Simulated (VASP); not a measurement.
These are PBE GGA, VASP's PBE PAW potentials (set 64) (plane waves; VASP) values and carry that method's errors.

VASP ran on this input.

INCAR:
```
SYSTEM = Pt3Ti
PREC = Accurate
ENCUT = 480
EDIFF = 1E-7
NELM = 100
ALGO = Normal
LREAL = .FALSE.
LASPH = .TRUE.
ISMEAR = 1
SIGMA = 0.1
GGA = PE
LMAXMIX = 6
LWAVE = .FALSE.
LCHARG = .FALSE.
ISIF = 2
```

### POSCAR
```
Pt3Ti
1
    3.9452998469    -0.0394529985     0.0000000000
   -0.0394529985     3.9452998469     0.0000000000
    0.0000000000     0.0000000000     3.9452998469
Ti Pt
1 3
Direct
  0.0000000000   0.0000000000   0.0000000000
  0.0000000000   0.5000000000   0.5000000000
  0.5000000000   0.0000000000   0.5000000000
  0.5000000000   0.5000000000   0.0000000000
```

**KPOINTS**
```
Automatic mesh
0
Gamma
 8 8 8
```

POTCAR, in this order: Ti_sv Pt (PBE.64 set). Program: vasp_std.

The run wrote:

File OSZICAR:
```
       N       E                     dE             d eps       ncg     rms          rms(c)
DAV:   1     0.364535510495E+03    0.36454E+03   -0.20232E+04  5250   0.169E+03
DAV:   2     0.209148840836E+00   -0.36433E+03   -0.35758E+03  5683   0.433E+02
DAV:   3    -0.317569439307E+02   -0.31966E+02   -0.30778E+02  7763   0.108E+02
DAV:   4    -0.327338675688E+02   -0.97692E+00   -0.97306E+00  6314   0.202E+01
DAV:   5    -0.327646984579E+02   -0.30831E-01   -0.30802E-01  7739   0.357E+00    0.208E+01
DAV:   6    -0.310659357676E+02    0.16988E+01   -0.24491E+01  7524   0.337E+01    0.148E+01
DAV:   7    -0.304349746200E+02    0.63096E+00   -0.33051E+01  7552   0.340E+01    0.993E+00
DAV:   8    -0.296936928696E+02    0.74128E+00   -0.16226E+00  7379   0.985E+00    0.449E+00
DAV:   9    -0.295830808229E+02    0.11061E+00   -0.19351E+00  7901   0.750E+00    0.213E+00
DAV:  10    -0.295392157274E+02    0.43865E-01   -0.27309E-01  7508   0.361E+00    0.341E-01
DAV:  11    -0.295409378685E+02   -0.17221E-02   -0.41017E-03  6947   0.506E-01    0.444E-01
DAV:  12    -0.295391556615E+02    0.17822E-02   -0.10068E-02  7739   0.583E-01    0.651E-02
DAV:  13    -0.295391625049E+02   -0.68434E-05   -0.22334E-04  6916   0.112E-01    0.483E-02
DAV:  14    -0.295391605643E+02    0.19406E-05   -0.55176E-06  6852   0.163E-02    0.446E-02
DAV:  15    -0.295391513041E+02    0.92601E-05   -0.15326E-05  7243   0.220E-02    0.265E-02
DAV:  16    -0.295391481784E+02    0.31257E-05   -0.16524E-05  7492   0.234E-02    0.784E-03
DAV:  17    -0.295391487030E+02   -0.52461E-06   -0.24003E-06  8332   0.954E-03    0.525E-03
DAV:  18    -0.295391486968E+02    0.62314E-08   -0.47539E-07  6074   0.542E-03
   1 F= -.29539149E+02 E0= -.29538996E+02  d E =-.459447E-03
```

File OUTCAR:
```
------------------------ aborting loop because EDIFF is reached ----------------------------------------
  FORCE on cell =-STRESS in cart. coord.  units (eV):
  Direction    XX          YY          ZZ          XY          YZ          ZX
  --------------------------------------------------------------------------------------
  Total        0.1535248      0.1535248      0.0670392      1.0559636      0.0000000      0.0000000
  in kB        4.0058311      4.0058311      1.7492127     27.5526207      0.0000000      0.0000000
  external PRESSURE =       3.2536249 kB  Pullay stress =       0.0000000 kB
  volume of cell :       61.40
      direct lattice vectors                 reciprocal lattice vectors
     3.945299847 -0.039452999  0.000000000     0.253491509  0.002534915  0.000000000
    -0.039452999  3.945299847  0.000000000     0.002534915  0.253491509  0.000000000
     0.000000000  0.000000000  3.945299847     0.000000000  0.000000000  0.253466159
 POSITION                                       TOTAL-FORCE (eV/Angst)
 -----------------------------------------------------------------------------------
      0.00000      0.00000      0.00000        -0.000000     -0.000000      0.000000
     -0.01973      1.97265      1.97265        -0.000000     -0.000000      0.000000
      1.97265     -0.01973      1.97265        -0.000000      0.000000      0.000000
      1.95292      1.95292      0.00000         0.000000     -0.000000      0.000000
 -----------------------------------------------------------------------------------
    total drift:                                0.000000      0.000000      0.000000
  FREE ENERGIE OF THE ION-ELECTRON SYSTEM (eV)
  ---------------------------------------------------
  free  energy   TOTEN  =       -29.5391486968 eV

  energy  without entropy=      -29.5386892503  energy(sigma->0) =      -29.53899555
```
(Selected blocks of OUTCAR.)

The compound is Pt3Ti in the L1_2 structure. This cell was strained or had an atom moved on purpose.
